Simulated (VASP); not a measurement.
# Al in VASP: further runs

The runs below take Al through single point, relaxation of the atoms, with PBE.

Program: VASP 6.6.1. These are calculated values, not measurements. Logs are shortened: lines on timing, memory, paths and dates and some standing lists are left out, and cuts for length are marked.

### Step 1. The cell of the first run

The cell holds a slab with vacuum, 3 atoms: a = 2.857 Å, b = 2.857 Å, c = 20.041 Å, α = 90.00°, β = 90.00°, γ = 90.00°.

### Step 2. Single point, PBE

Input file INCAR:

```
ALGO     = Normal         # electronic algorithm
DIPOL    = 0.5 0.5 0.500
EDIFF    = 1E-6           # SCF threshold, eV
ENCUT    = 520            # plane-wave cutoff, eV
GGA      = PE             # functional
IDIPOL   = 3            
ISIF     = 2              # what is computed and relaxed
ISMEAR   = -1             # smearing method
LASPH    = T              # aspherical terms in the spheres
LCHARG   = F              # write CHGCAR
LDIPOL   = T            
LREAL    = F              # projectors in reciprocal space
LWAVE    = F              # write WAVECAR
NBANDS   = 12             # bands
NELM     = 60             # most SCF steps
PREC     = Accurate       # precision mode
SIGMA    = 0.08           # smearing width, eV
```

Input file KPOINTS:

```
k-points
0
Gamma
  14 14 1
```

Input file POSCAR:

```
Al
1.0
    2.8574853682      0.0000000000      0.0000000000
    0.0000000000      2.8574853682      0.0000000000
    0.0000000000      0.0000000000     20.0411000000
Al
3
Direct
    0.0000000000      0.0000000000      0.3991798214
    0.5000000000      0.5000000000      0.5000000000
    0.0000000000      0.0000000000      0.6008201786
```

Potentials or basis: VASP PAW PBE potentials, release 64 (Al).

Command:

```sh
cat potpaw_PBE.64/Al/POTCAR > POTCAR
mpirun -np 1 vasp_std > vasp.out
```

OUTCAR:

```text
EDIFF = 1E-6
   ENCUT = 520
   GGA = PE
   ISIF = 2
   ISMEAR = -1
   LASPH = T
   LREAL = F
   NELM = 60
   PREC = Accurate

 ion  position               nearest neighbor table
   1  0.000  0.000  0.399-   2 2.86   2 2.86   2 2.86   2 2.86
   2  0.500  0.500  0.500-   1 2.86   3 2.86   1 2.86   3 2.86   1 2.86   3 2.86   1 2.86   3 2.86

   3  0.000  0.000  0.601-   2 2.86   2 2.86   2 2.86   2 2.86

  LATTYP: Found a simple tetragonal cell.
 ALAT       =     2.8574853682
 C/A-ratio  =     7.0135442242

  Lattice vectors:

 A1 = (   2.8574853682,   0.0000000000,   0.0000000000)
 A2 = (   0.0000000000,   2.8574853682,   0.0000000000)
 A3 = (   0.0000000000,   0.0000000000,  20.0411000000)

Analysis of symmetry for initial positions (statically):
=====================================================================
 Subroutine PRICEL returns:
 Original cell was already a primitive cell.

 Routine SETGRP: Setting up the symmetry group for a
 simple tetragonal supercell.

 Subroutine GETGRP returns: Found 16 space group operations
 (whereof 16 operations were pure point group operations)
 out of a pool of 16 trial point group operations.

The static configuration has the point symmetry D_4h.

Analysis of symmetry for dynamics (positions and initial velocities):
=====================================================================
 Subroutine PRICEL returns:
 Original cell was already a primitive cell.

 Routine SETGRP: Setting up the symmetry group for a
 simple tetragonal supercell.

 Subroutine GETGRP returns: Found 16 space group operations
 (whereof 16 operations were pure point group operations)
 out of a pool of 16 trial point group operations.

The dynamic configuration has the point symmetry D_4h.

 Subroutine INISYM returns: Found 16 space group operations
 (whereof 16 operations are pure point group operations),
 and found     1 'primitive' translations

----------------------------------------------------------------------------------------

                                     Primitive cell

  volume of cell :     163.6400

  direct lattice vectors                    reciprocal lattice vectors
     2.857485368  0.000000000  0.000000000     0.349958047  0.000000000  0.000000000
     0.000000000  2.857485368  0.000000000     0.000000000  0.349958047  0.000000000
     0.000000000  0.000000000 20.041100000     0.000000000  0.000000000  0.049897461

  length of vectors
     2.857485368  2.857485368 20.041100000     0.349958047  0.349958047  0.049897461

  position of ions in fractional coordinates (direct lattice)
     0.000000000  0.000000000  0.399179821
     0.500000000  0.500000000  0.500000000
     0.000000000  0.000000000  0.600820179

  ion indices of the primitive-cell ions
   primitive index   ion index
                 1           1
                 2           2
                 3           3

----------------------------------------------------------------------------------------

 KPOINTS: k-points

Automatic generation of k-mesh.
 Grid dimensions read from file:
 generate k-points for:   14   14    1

 Generating k-lattice:

  Cartesian coordinates                     Fractional coordinates (reciprocal lattice)
     0.024997003  0.000000000  0.000000000     0.071428571  0.000000000  0.000000000
     0.000000000  0.024997003  0.000000000     0.000000000  0.071428571  0.000000000
     0.000000000  0.000000000  0.049897461     0.000000000  0.000000000  1.000000000

  Length of vectors
     0.024997003  0.024997003  0.049897461

  Shift w.r.t. Gamma in fractional coordinates (k-lattice)
     0.000000000  0.000000000  0.000000000

 Subroutine IBZKPT returns following result:
 ===========================================

 Found     36 irreducible k-points:

 Following reciprocal coordinates:
            Coordinates               Weight
  0.000000  0.000000  0.000000      1.000000
  0.071429  0.000000  0.000000      4.000000
  0.142857  0.000000  0.000000      4.000000
  0.214286  0.000000  0.000000      4.000000
  0.285714  0.000000  0.000000      4.000000
  0.357143  0.000000  0.000000      4.000000
[... 16 lines left out ...]
  0.285714  0.214286  0.000000      8.000000
  0.357143  0.214286  0.000000      8.000000
 [... further k-points ...]
   k-points           NKPTS =     36   k-points in BZ     NKDIM =     36   number of bands    NBANDS=     12
   number of dos      NEDOS =    301   number of ions     NIONS =      3
   total plane-waves  NPLWV =  86400
   dimension x,y,z NGX =    24 NGY =   24 NGZ =  150
   dimension x,y,z NGXF=    48 NGYF=   48 NGZF=  300
   ions per type =               3
   NGX,Y,Z   is equivalent  to a cutoff of  13.96, 13.96, 12.44 a.u.
   NGXF,Y,Z  is equivalent  to a cutoff of  27.93, 27.93, 24.89 a.u.
 SYSTEM =  unknown system
   PREC   = accura    normal or accurate (medium, high low for compatibility)
   ISTART =      0    job   : 0-new  1-cont  2-samecut
   ICHARG =      2    charge: 1-file 2-atom 10-const
   ISPIN  =      1    spin polarized calculation?
   LNONCOLLINEAR =      F non collinear calculations
   LSORBIT =      F    spin-orbit coupling
   LASPH  =      T    aspherical Exc in radial PAW
   ENCUT  =  520.0 eV  38.22 Ry    6.18 a.u.   5.31  5.31 37.26*2*pi/ulx,y,z
   NELM   =     60;   NELMIN=  2; NELMDL= -5     # of ELM steps
   EDIFF  = 0.1E-05   stopping-criterion for ELM
   LREAL  =      F    real-space projection
   EDIFFG = 0.1E-04   stopping-criterion for IOM
   NSW    =      0    number of steps for IOM
   IBRION =     -1    ionic relax: 0-MD 1-quasi-New 2-CG
   NFREE  =      0    steps in history (QN), initial steepest desc. (CG)
   ISIF   =      2    stress and relaxation
   ISYM   =      2    0-nonsym 1-usesym 2-fastsym
   POTIM  = 0.5000    time-step for ionic-motion
   TEBEG  =    0.0;   TEEND  =   0.0 temperature during run
   PSTRESS=    0.0 pullay stress
   NELECT =       9.0000    total number of electrons
   NUPDOWN=      -1.0000    fix difference up-down
   EMIN   =  10.00;   EMAX   =-10.00  energy-range for DOS
   EFERMI =   0.00;   METHOD = LEGACY
   ISMEAR =    -1;   SIGMA  =   0.08  broadening in eV -4-tet -1-fermi 0-gaus
   EFERMI_NEDOS =   21; number of points for ismear=-14 and -15
   IALGO  =     38    algorithm
   IMIX   =      4    mixing-type and parameters
     AMIX     =   0.40;   BMIX     =  1.00
     AMIX_MAG =   1.60;   BMIX_MAG =  1.00
  volume/ion in A,a.u.               =      54.55       368.10
  Fermi-wavevector in a.u.,A,eV,Ry     =   0.622576  1.176498  5.273632  0.387601
  Thomas-Fermi vector in A             =   1.682481
   LORBIT       =      0    0 simple, 1 ext, 2 COOP (PROOUT), +10 PAW based schemes
   GGA     = PE    functional components
   LHFCALC =     F    Hartree Fock is set to
   AEXX    =    0.0000 exact exchange contribution
   IVDW    =     0    specifies the selected vdW correction
   LEPSILON=     F    determine dielectric tensor
   LRPA    =     F    only Hartree local field effects (RPA)
 non-spin polarized calculation
  energy-cutoff  :      520.00
  volume of cell :      163.64
 maximum number of plane-waves:      4450
 NGX is ok and might be reduce to    24
   NGX = 11   NGY = 11   NGZ = 75

 dipolmoment           0.000000      0.000000      0.000000 electrons x Angstroem

 number of electron       9.0000000 magnetization

 dipolmoment           0.000000      0.000000     -0.000000 electrons x Angstroem

 Free energy of the ion-electron system (eV)
  ---------------------------------------------------
  ext. energy  EPLUGINS =         0.00000000
  ---------------------------------------------------
  free energy    TOTEN  =       -10.28278770 eV

  energy without entropy =      -10.25668160  energy(sigma->0) =      -10.26973465

 E-fermi :  -0.6345     XC(G=0):  -4.0745

 val. band max:       -0.6560124856   @ k =   0.3571   0.3571   0.0000
 cond. band min:      -0.5841445383   @ k =   0.5000   0.2143   0.0000
 fundamental gap:      0.0718679474
 Fermi energy:        -0.6344541447

 k-point     1 :       0.0000    0.0000    0.0000
  band No.  band energies     occupation
      1     -10.9549      2.00000
      2      -8.6881      2.00000
      3      -5.3253      2.00000
      4      -2.3306      2.00000
      5       1.5141      0.00000
      6       3.3054      0.00000
      7       3.7717      0.00000
      8       5.1600      0.00000
      9       5.3583      0.00000
     10       5.3839      0.00000
     11       5.6795      0.00000
     12       5.6795      0.00000

 k-point     2 :       0.0714    0.0000    0.0000
  band No.  band energies     occupation
      1     -10.8628      2.00000
      2      -8.5971      2.00000
      3      -5.2349      2.00000
      4      -2.2448      2.00000
      5       1.5969      0.00000
      6       3.3976      0.00000
      7       3.6593      0.00000
      8       3.8783      0.00000
      9       5.2521      0.00000
     10       5.4372      0.00000
     11       5.7588      0.00000
     12       5.7658      0.00000

 k-point     3 :       0.1429    0.0000    0.0000
  band No.  band energies     occupation
      1     -10.5870      2.00000
      2      -8.3244      2.00000
      3      -4.9643      2.00000
      4      -1.9881      2.00000
      5       1.5537      0.00000
      6       2.0071      0.00000
      7       3.6620      0.00000
      8       3.8183      0.00000
      9       4.1449      0.00000
     10       5.5197      0.00000
     11       5.7314      0.00000
     12       5.9965      0.00000

 k-point     4 :       0.2143    0.0000    0.0000
  band No.  band energies     occupation
      1     -10.1285      2.00000
      2      -7.8711      2.00000
      3      -4.5152      2.00000
      4      -1.5642      1.99998
      5      -0.2515      0.01653
      6       1.9273      0.00000
      7       2.3368      0.00000
      8       4.1389      0.00000
      9       4.5885      0.00000
     10       5.2149      0.00000
     11       6.0232      0.00000
     12       6.1847      0.00000

 k-point     5 :       0.2857    0.0000    0.0000
  band No.  band energies     occupation
      1      -9.4890      2.00000
      2      -7.2390      2.00000
      3      -3.8910      2.00000
      4      -2.0360      2.00000
      5      -1.0017      1.97992
      6       0.1972      0.00006
      7       2.8177      0.00000
      8       3.6289      0.00000
      9       4.7840      0.00000
     10       5.2768      0.00000
     11       6.3750      0.00000
     12       6.6428      0.00000
[... 228 lines left out ...]
      1      -6.2232      2.00000
      2      -6.0889      2.00000
      3      -4.0056      2.00000
      4      -3.8891      2.00000
      5      -1.0179      1.98356
      6      -0.1900      0.00770
      7       1.7430      0.00000
      8       2.9103      0.00000
      9       5.6696      0.00000
     10       6.0562      0.00000
     11       6.1708      0.00000
     12       6.9128      0.00000

 k-point    22 :       0.2143    0.2143    0.0000
  band No.  band energies     occupation
      1      -9.3068      2.00000
      2      -7.0585      2.00000
      3      -3.7111      2.00000
      4      -0.7965      1.76686
      5      -0.0937      0.00232
      6       1.3553      0.00000
      7       2.0086      0.00000
      8       3.2136      0.00000
      9       3.6458      0.00000
     10       4.9732      0.00000
     11       5.1294      0.00000
     12       5.4316      0.00000

 k-point    23 :       0.2857    0.2143    0.0000
  band No.  band energies     occupation
      1      -8.6711      2.00000
      2      -6.4300      2.00000
      3      -3.0919      2.00000
      4      -1.3715      1.99980
      5      -0.2286      0.01245
      6       0.8092      0.00000
      7       1.4550      0.00000
      8       3.6322      0.00000
      9       3.6899      0.00000
     10       4.1723      0.00000
     11       5.6085      0.00000
     12       6.0653      0.00000

 k-point    24 :       0.3571    0.2143    0.0000
  band No.  band energies     occupation
      1      -7.8584      2.00000
      2      -5.6268      2.00000
      3      -2.9334      2.00000
      4      -2.3032      2.00000
      5      -0.7962      1.76615
      6       0.6147      0.00000
      7       2.1398      0.00000
      8       2.5046      0.00000
      9       4.3157      0.00000
     10       4.6346      0.00000
     11       5.5982      0.00000
     12       6.4296      0.00000

 [... further k-points ...]

------------------------ aborting loop because EDIFF is reached ----------------------------------------

 vacuum level on the upper side and lower side of the slab       (xc-potential included)        -0.093        -0.093

  FORCE on cell =-STRESS in cart. coord.  units (eV):
  Direction    XX          YY          ZZ          XY          YZ          ZX
  --------------------------------------------------------------------------------------
  -------------------------------------------------------------------------------------
  Total       -1.6733893     -1.6733893      0.8501956      0.0000000      0.0000000      0.0000000
  in kB      -16.3839264    -16.3839264      8.3241494      0.0000000      0.0000000      0.0000000
  external PRESSURE =      -8.1479012 kB  Pullay stress =       0.0000000 kB

 VOLUME and BASIS-vectors are now :
 -----------------------------------------------------------------------------
  energy-cutoff  :      520.00
  volume of cell :      163.64
      direct lattice vectors                 reciprocal lattice vectors
     2.857485368  0.000000000  0.000000000     0.349958047  0.000000000  0.000000000
     0.000000000  2.857485368  0.000000000     0.000000000  0.349958047  0.000000000
     0.000000000  0.000000000 20.041100000     0.000000000  0.000000000  0.049897461

 POSITION                                       TOTAL-FORCE (eV/Angst)
 -----------------------------------------------------------------------------------
      0.00000      0.00000      8.00000        -0.000000     -0.000000     -0.210901
      1.42874      1.42874     10.02055         0.000000      0.000000     -0.000000
      0.00000      0.00000     12.04110         0.000000      0.000000      0.210901
 -----------------------------------------------------------------------------------
    total drift:                                0.000000     -0.000000     -0.000000

  FREE ENERGIE OF THE ION-ELECTRON SYSTEM (eV)
  ---------------------------------------------------
  free  energy   TOTEN  =       -10.2827877003 eV

  energy  without entropy=      -10.2566816029  energy(sigma->0) =      -10.26973465

 vacuum level on the upper side and lower side of the slab         3.774         3.774
```

Run time: 1.7 min. Hardware: 1 thread of Intel Xeon 8259CL, shared host; peak memory 0.28 GiB.

What came out:

| Quantity | Value |
| --- | --- |
| Free energy | -10.2828 eV |
| Largest force | 0.211 eV/Å |
| Band gap on the k mesh | zero (an odd number of electrons rules out a gap without spin polarisation) |

Forces on the atoms (eV/Å):
```
Al   0.000  0.000 -0.211
Al   0.000  0.000  0.000
Al   0.000  0.000  0.211
```

[end of part 1 of 2]
